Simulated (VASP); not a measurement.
# EuN (Fm-3m) in VASP: single point with LDA+U

Aim: the single point of EuN with LDA+U.

Everything below comes from runs of VASP 6.6.1. Logs are shortened: lines on timing, memory, paths and dates and some standing lists are left out, and cuts for length are marked.

### Step 1. The cell of the first run

It takes space group Fm-3m (No. 225, cubic). The conventional cell has a = 5.014 Å, b = 5.014 Å, c = 5.014 Å, α = 90.00°, β = 90.00°, γ = 90.00°. Eu (site symmetry m-3m) has 6 N at 2.51 Å within 3.3 Å. Within 3.3 Å of N (site symmetry m-3m) lie 6 Eu at 2.51 Å.

### Step 2. Single point, LDA+U, collinear spin

File INCAR:

```
SYSTEM = EuN
ALGO = Normal ; EDIFF = 1E-6
ENCUT = 600 ; GGA = CA
GGA_COMPAT = .False. ; ISIF = 2
ISMEAR = 0 ; ISPIN = 2
LASPH = .True. ; LCHARG = .False.
LDAU = .True. ; LDAUJ = 0.7 0
LDAUL = 3 -1 ; LDAUPRINT = 1
LDAUTYPE = 1 ; LDAUU = 8 0
LMAXMIX = 6 ; LORBIT = 11
LREAL = .False. ; LWAVE = .False.
MAGMOM = 6.54 -0.18 ; NBANDS = 22
NELM = 200 ; NUPDOWN = 6.0
PREC = Accurate ; SIGMA = 0.05
```

File KPOINTS:

```
k-points
0
Gamma
  7 7 7
  0 0 0
```

File POSCAR:

```
EuN
1.0
    0.0000000000      2.5069990500      2.5069990500
    2.5069990500      0.0000000000      2.5069990500
    2.5069990500      2.5069990500      0.0000000000
Eu N
1 1
Direct
    0.5000000000      0.5000000000      0.5000000000
    0.0000000000      0.0000000000      0.0000000000
```

Potentials or basis: VASP PAW PBE potentials, release 64 (Eu, N).

Command:

```sh
$ cat potpaw_PBE.64/Eu/POTCAR potpaw_PBE.64/N/POTCAR > POTCAR
$ mpirun -np 1 vasp_std > vasp.out
```

OUTCAR:

```text
SYSTEM = EuN
   EDIFF = 1E-6
   ENCUT = 600
   GGA = CA
   ISIF = 2
   ISMEAR = 0
   ISPIN = 2
   LASPH = .True.
   LORBIT = 11
   LREAL = .False.
   NELM = 200
   NUPDOWN = 6.0
   PREC = Accurate

 ion  position               nearest neighbor table
   1  0.500  0.500  0.500-   2 2.51   2 2.51   2 2.51   2 2.51   2 2.51   2 2.51
   2  0.000  0.000  0.000-   1 2.51   1 2.51   1 2.51   1 2.51   1 2.51   1 2.51

  LATTYP: Found a face centered cubic cell.
 ALAT       =     5.0139981000

  Lattice vectors:

 A1 = (   0.0000000000,   2.5069990500,   2.5069990500)
 A2 = (   2.5069990500,   0.0000000000,   2.5069990500)
 A3 = (   2.5069990500,   2.5069990500,   0.0000000000)

Analysis of symmetry for initial positions (statically):
=====================================================================
 Subroutine PRICEL returns:
 Original cell was already a primitive cell.

 Routine SETGRP: Setting up the symmetry group for a
 face centered cubic supercell.

 Subroutine GETGRP returns: Found 48 space group operations
 (whereof 48 operations were pure point group operations)
 out of a pool of 48 trial point group operations.

The static configuration has the point symmetry O_h .

Analysis of symmetry for dynamics (positions and initial velocities):
=====================================================================
 Subroutine PRICEL returns:
 Original cell was already a primitive cell.

 Routine SETGRP: Setting up the symmetry group for a
 face centered cubic supercell.

 Subroutine GETGRP returns: Found 48 space group operations
 (whereof 48 operations were pure point group operations)
 out of a pool of 48 trial point group operations.

The dynamic configuration has the point symmetry O_h .

Analysis of structural, dynamic, and magnetic symmetry:
=====================================================================
 Subroutine PRICEL returns:
 Original cell was already a primitive cell.

 Routine SETGRP: Setting up the symmetry group for a
 face centered cubic supercell.

 Subroutine GETGRP returns: Found 48 space group operations
 (whereof 48 operations were pure point group operations)
 out of a pool of 48 trial point group operations.

The overall configuration has the point symmetry O_h .

 Subroutine INISYM returns: Found 48 space group operations
 (whereof 48 operations are pure point group operations),
 and found     1 'primitive' translations

----------------------------------------------------------------------------------------

                                     Primitive cell

  volume of cell :      31.5132

  direct lattice vectors                    reciprocal lattice vectors
     0.000000000  2.506999050  2.506999050    -0.199441639  0.199441639  0.199441639
     2.506999050  0.000000000  2.506999050     0.199441639 -0.199441639  0.199441639
     2.506999050  2.506999050  0.000000000     0.199441639  0.199441639 -0.199441639

  length of vectors
     3.545432057  3.545432057  3.545432057     0.345443052  0.345443052  0.345443052

  position of ions in fractional coordinates (direct lattice)
     0.500000000  0.500000000  0.500000000
     0.000000000  0.000000000  0.000000000

  ion indices of the primitive-cell ions
   primitive index   ion index
                 1           1
                 2           2

----------------------------------------------------------------------------------------

 KPOINTS: k-points

Automatic generation of k-mesh.
 Grid dimensions read from file:
 generate k-points for:    7    7    7

 Generating k-lattice:

  Cartesian coordinates                     Fractional coordinates (reciprocal lattice)
    -0.028491663  0.028491663  0.028491663     0.142857143  0.000000000  0.000000000
     0.028491663 -0.028491663  0.028491663     0.000000000  0.142857143  0.000000000
     0.028491663  0.028491663 -0.028491663     0.000000000  0.000000000  0.142857143

[... 65 lines left out ...]
   EFERMI =   0.00;   METHOD = LEGACY
   ISMEAR =     0;   SIGMA  =   0.05  broadening in eV -4-tet -1-fermi 0-gaus
   EFERMI_NEDOS =   21; number of points for ismear=-14 and -15
   IALGO  =     38    algorithm
   IMIX   =      4    mixing-type and parameters
     AMIX     =   0.40;   BMIX     =  1.00
     AMIX_MAG =   1.60;   BMIX_MAG =  1.00
  volume/ion in A,a.u.               =      15.76       106.33
  Fermi-wavevector in a.u.,A,eV,Ry     =   1.452284  2.744419 28.696440  2.109129
  Thomas-Fermi vector in A             =   2.569684
   LORBIT       =     11    0 simple, 1 ext, 2 COOP (PROOUT), +10 PAW based schemes
 LDA+U is selected, type is set to LDAUTYPE =  1
   angular momentum for each species LDAUL =     3   -1
   U (eV)           for each species LDAUU =   8.0  0.0
   J (eV)           for each species LDAUJ =   0.7  0.0
   GGA     = CA    functional components
   LHFCALC =     F    Hartree Fock is set to
   AEXX    =    0.0000 exact exchange contribution
   IVDW    =     0    specifies the selected vdW correction
   LEPSILON=     F    determine dielectric tensor
   LRPA    =     F    only Hartree local field effects (RPA)
 spin polarized calculation
 Gauss-broadening in eV      SIGMA  =   0.05
  energy-cutoff  :      600.00
  volume of cell :       31.51
 maximum number of plane-waves:      1067
   NGX = 15   NGY = 15   NGZ = 15

atom =   1  type =  1  l = 3

 onsite density matrix

spin component  1

  0.9091  0.0000 -0.0496 -0.0000 -0.0000 -0.0000  0.0000
  0.0000  0.9753 -0.0000 -0.0000 -0.0000 -0.0000  0.0000
 -0.0496 -0.0000  0.9347  0.0000 -0.0000 -0.0000  0.0000
 -0.0000 -0.0000  0.0000  0.8707  0.0000 -0.0000 -0.0000
 -0.0000 -0.0000 -0.0000  0.0000  0.9347 -0.0000  0.0496
 -0.0000 -0.0000 -0.0000 -0.0000 -0.0000  0.9731  0.0000
  0.0000  0.0000  0.0000 -0.0000  0.0496  0.0000  0.9091

spin component  2

  0.0058 -0.0000  0.0026  0.0000  0.0000  0.0000  0.0000
 -0.0000  0.0002  0.0000  0.0000  0.0000  0.0000  0.0000
  0.0026  0.0000  0.0044 -0.0000 -0.0000  0.0000  0.0000
  0.0000  0.0000 -0.0000  0.0079 -0.0000  0.0000 -0.0000
  0.0000  0.0000 -0.0000 -0.0000  0.0044  0.0000 -0.0026
  0.0000  0.0000  0.0000  0.0000  0.0000  0.0024 -0.0000
  0.0000  0.0000  0.0000 -0.0000 -0.0026 -0.0000  0.0058

 occupancies and eigenvectors

  o =  0.0002  v =  0.0000  0.0000  0.0000  0.0000  0.0000  0.0000  0.0000 -0.0000 -1.0000  0.0000  0.0000  0.0000 -0.0000  0.0000      0.0000  0.0000  0.0000  0.0000  0.0000  0.0000  0.0000  0.0000  0.0000  0.0000  0.0000  0.0000  0.0000  0.0000
  o =  0.0024  v =  0.0000  0.0000  0.0000  0.0000  0.0000  0.0000  0.0000  0.6124 -0.0000 -0.7906 -0.0000 -0.0001  0.0013 -0.0001      0.0000  0.0000  0.0000  0.0000  0.0000  0.0000  0.0000  0.0000  0.0000  0.0000  0.0000  0.0000  0.0000  0.0000
  o =  0.0024  v =  0.0000  0.0000  0.0000  0.0000  0.0000  0.0000  0.0000  0.0001  0.0000 -0.0001  0.0000  0.7906  0.0024  0.6124      0.0000  0.0000  0.0000  0.0000  0.0000  0.0000  0.0000  0.0000  0.0000  0.0000  0.0000  0.0000  0.0000  0.0000
  o =  0.0024  v =  0.0000  0.0000  0.0000  0.0000  0.0000  0.0000  0.0000  0.0008  0.0000 -0.0010  0.0000  0.0019 -1.0000  0.0015      0.0000  0.0000  0.0000  0.0000  0.0000  0.0000  0.0000  0.0000  0.0000  0.0000  0.0000  0.0000  0.0000  0.0000
  o =  0.0079  v =  0.0000  0.0000  0.0000  0.0000  0.0000  0.0000  0.0000  0.0000 -0.0000  0.0000 -1.0000  0.0027 -0.0000 -0.0035      0.0000  0.0000  0.0000  0.0000  0.0000  0.0000  0.0000  0.0000  0.0000  0.0000  0.0000  0.0000  0.0000  0.0000
  o =  0.0079  v =  0.0000  0.0000  0.0000  0.0000  0.0000  0.0000  0.0000 -0.0000  0.0000  0.0000 -0.0044 -0.6124 -0.0000  0.7906      0.0000  0.0000  0.0000  0.0000  0.0000  0.0000  0.0000  0.0000  0.0000  0.0000  0.0000  0.0000  0.0000  0.0000
  o =  0.0079  v =  0.0000  0.0000  0.0000  0.0000  0.0000  0.0000  0.0000  0.7906  0.0000  0.6124  0.0000  0.0000  0.0000  0.0000      0.0000  0.0000  0.0000  0.0000  0.0000  0.0000  0.0000  0.0000  0.0000  0.0000  0.0000  0.0000  0.0000  0.0000
  o =  0.8707  v =  0.0007  0.0000  0.0005 -0.9879  0.0949  0.0000 -0.1225  0.0000  0.0000  0.0000  0.0000  0.0000  0.0000  0.0000      0.0000  0.0000  0.0000  0.0000  0.0000  0.0000  0.0000  0.0000  0.0000  0.0000  0.0000  0.0000  0.0000  0.0000
  o =  0.8707  v =  0.7896 -0.0000  0.6116  0.0085  0.0297 -0.0000 -0.0383  0.0000  0.0000  0.0000  0.0000  0.0000  0.0000  0.0000      0.0000  0.0000  0.0000  0.0000  0.0000  0.0000  0.0000  0.0000  0.0000  0.0000  0.0000  0.0000  0.0000  0.0000
  o =  0.8707  v =  0.0389 -0.0000  0.0302 -0.1547 -0.6043  0.0000  0.7801  0.0000  0.0000  0.0000  0.0000  0.0000  0.0000  0.0000      0.0000  0.0000  0.0000  0.0000  0.0000  0.0000  0.0000  0.0000  0.0000  0.0000  0.0000  0.0000  0.0000  0.0000
  o =  0.9731  v = -0.6124 -0.0000  0.7906 -0.0000 -0.0015  0.0012 -0.0011  0.0000  0.0000  0.0000  0.0000  0.0000  0.0000  0.0000      0.0000  0.0000  0.0000  0.0000  0.0000  0.0000  0.0000  0.0000  0.0000  0.0000  0.0000  0.0000  0.0000  0.0000
  o =  0.9731  v =  0.0014 -0.0000 -0.0017 -0.0000 -0.6673  0.5363 -0.5169  0.0000  0.0000  0.0000  0.0000  0.0000  0.0000  0.0000      0.0000  0.0000  0.0000  0.0000  0.0000  0.0000  0.0000  0.0000  0.0000  0.0000  0.0000  0.0000  0.0000  0.0000
  o =  0.9731  v =  0.0000  0.0000 -0.0000  0.0000  0.4240  0.8440  0.3284  0.0000  0.0000  0.0000  0.0000  0.0000  0.0000  0.0000      0.0000  0.0000  0.0000  0.0000  0.0000  0.0000  0.0000  0.0000  0.0000  0.0000  0.0000  0.0000  0.0000  0.0000
  o =  0.9753  v = -0.0000  1.0000  0.0000  0.0000 -0.0000  0.0000 -0.0000  0.0000  0.0000  0.0000  0.0000  0.0000  0.0000  0.0000      0.0000  0.0000  0.0000  0.0000  0.0000  0.0000  0.0000  0.0000  0.0000  0.0000  0.0000  0.0000  0.0000  0.0000

 number of electron      22.0000002 magnetization       5.9999975

 Free energy of the ion-electron system (eV)
  ---------------------------------------------------
  ext. energy  EPLUGINS =         0.00000000
  ---------------------------------------------------
  free energy    TOTEN  =       -20.78921352 eV

  energy without entropy =      -20.78674327  energy(sigma->0) =      -20.78797840

 E-fermi :   2.8281     XC(G=0): -11.8019

 val. band max:        2.6122321238   @ k =   0.4286   0.4286   0.0000
 cond. band min:       2.6316940831   @ k =   0.2857   0.0000   0.0000
 fundamental gap:      0.0194619593
 Fermi energy:         2.6114529947

 spin component 1

 k-point     1 :       0.0000    0.0000    0.0000
  band No.  band energies     occupation
      1     -36.1320      1.00000
      2     -14.5553      1.00000
      3     -14.5553      1.00000
      4     -14.5553      1.00000
      5      -9.1069      1.00000
      6       1.1271      1.00000
[... 489 lines left out ...]
     21      15.3631      0.00000
     22      16.9724      0.00000
 Fermi energy:         2.8280780581

 spin component 2

 k-point     1 :       0.0000    0.0000    0.0000
  band No.  band energies     occupation
      1     -33.5038      1.00000
      2     -12.5500      1.00000
      3     -12.5500      1.00000
      4     -12.5500      1.00000
      5      -9.6584      1.00000
      6       2.6032      1.00000
[... 489 lines left out ...]
     21      16.1146      0.00000
     22      18.1915      0.00000

------------------------ aborting loop because EDIFF is reached ----------------------------------------

  FORCE on cell =-STRESS in cart. coord.  units (eV):
  Direction    XX          YY          ZZ          XY          YZ          ZX
  --------------------------------------------------------------------------------------
  -------------------------------------------------------------------------------------
  Total        0.3383675      0.3383675      0.3383675     -0.0000000     -0.0000000      0.0000000
  in kB       17.2031001     17.2031001     17.2031001     -0.0000000     -0.0000000      0.0000000
  external PRESSURE =      17.2031001 kB  Pullay stress =       0.0000000 kB

 VOLUME and BASIS-vectors are now :
 -----------------------------------------------------------------------------
  energy-cutoff  :      600.00
  volume of cell :       31.51
      direct lattice vectors                 reciprocal lattice vectors
     0.000000000  2.506999050  2.506999050    -0.199441639  0.199441639  0.199441639
     2.506999050  0.000000000  2.506999050     0.199441639 -0.199441639  0.199441639
     2.506999050  2.506999050  0.000000000     0.199441639  0.199441639 -0.199441639

 POSITION                                       TOTAL-FORCE (eV/Angst)
 -----------------------------------------------------------------------------------
      2.50700      2.50700      2.50700        -0.000000     -0.000000     -0.000000
      0.00000      0.00000      0.00000         0.000000      0.000000      0.000000
 -----------------------------------------------------------------------------------
    total drift:                                0.000000      0.000000      0.000000

  FREE ENERGIE OF THE ION-ELECTRON SYSTEM (eV)
  ---------------------------------------------------
  free  energy   TOTEN  =       -20.7892135245 eV

  energy  without entropy=      -20.7867432680  energy(sigma->0) =      -20.78797840

 total charge

# of ion       s       p       d       f       tot
--------------------------------------------------
    1        2.046   5.745   0.492   6.528  14.811
    2        1.250   2.321   0.000   0.000   3.571
--------------------------------------------------
tot          3.296   8.067   0.492   6.528  18.382

 magnetization (x)

# of ion       s       p       d       f       tot
--------------------------------------------------
    1       -0.007  -0.101   0.044   6.469   6.405
    2       -0.020  -0.424   0.000   0.000  -0.444
--------------------------------------------------
tot         -0.027  -0.526   0.044   6.469   5.960
```

Run time: 65 s. Hardware: 1 thread of Intel Xeon 8481C, shared host; peak memory 0.18 GiB.

Results:

| Property | Result |
| --- | --- |
| Free energy | -20.7892 eV |
| Pressure | 1.7 GPa |
| Net moment | 6.00 μB per cell |
| Site moments | Eu +6.41; N -0.44 μB |
| Valence electrons inside the program's atomic spheres | Eu 14.81; N 3.57 |

Eigenvalues of the final occupation matrices:
| site | spin | trace | eigenvalues |
| --- | --- | --- | --- |
| site 1 f | 1 | 6.51 | 0.87 0.87 0.87 0.97 0.97 0.97 0.98 |
| site 1 f | 2 | 0.03 | 0.00 0.00 0.00 0.00 0.01 0.01 0.01 |

Caveat: the PAW data sets were made with another functional, which shifts forces and pressure a little; spin-orbit coupling is left out, which moves the levels of the heavy elements; the total moment is fixed, so each spin has its own Fermi level and the state may be an excited one; a cell with one magnetic atom can't hold antiferromagnetic order, which such compounds often take.
